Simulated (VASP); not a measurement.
VASP 6.6.1 run: BN

INCAR

```
METAGGA = SCAN
NELM = 63
LREAL = .FALSE.
NBANDS = 11
LASPH = .TRUE.
EDIFF = 1E-7
ISIF = 2
LCHARG = .FALSE.
ISMEAR = -1
LWAVE = .FALSE.
IBRION = -1
ENCUT = 520
NSW = 0
PREC = Accurate
SIGMA = 0.02
IVDW = 21
```

KPOINTS

```
KPOINTS created by Atomic Simulation Environment
0
Gamma
12 12 12
0 0 0
```

POSCAR

```
B  N
 1.0000000000000000
    -0.0218228242000000    1.7458259350000001    1.7458259350000001
     1.7458259350000001   -0.0218228242000000    1.7458259350000001
     1.7240031108000000    1.7240031108000000    0.0000000000000000
 B   N
   1   1
Cartesian
  0.0000000000000000  0.0000000000000000  0.0000000000000000
  1.7240031107999996  1.7240031107999996  1.7458259350000001
```

The recommended PBE PAW datasets give the neutral cell 8 valence electrons.

Command

```
mpirun -np 1 vasp_std
```

Problem. How does this run end, and what does it give?

Solution. VASP stopped before the first electronic step.

Standard output (part)

```
POSCAR found type information on POSCAR B N
 POSCAR found :  2 types and       2 ions
|     EEEEEEE  RRRRRR   RRRRRR   OOOOOOO  RRRRRR      ###     ###     ###     |
|     E        R     R  R     R  O     O  R     R     ###     ###     ###     |
|     E        R     R  R     R  O     O  R     R     ###     ###     ###     |
|     EEEEE    RRRRRR   RRRRRR   O     O  RRRRRR       #       #       #      |
|     E        R    R   R    R   O     O  R    R      ###     ###     ###     |
|     EEEEEEE  R     R  R     R  OOOOOOO  R     R     ###     ###     ###     |
|     vdw_forces_TS: ERROR unsupported xc-functional:                         |
|      please    define parameter VDW_SR for this functional                  |
|       ---->  I REFUSE TO CONTINUE WITH THIS SICK JOB ... BYE!!! <----       |
```

The VASP run behind this (2 atoms in its input) lasted 0.9 s of wall time on one MPI rank of Intel Xeon Platinum 8488C. The host was shared with other jobs.
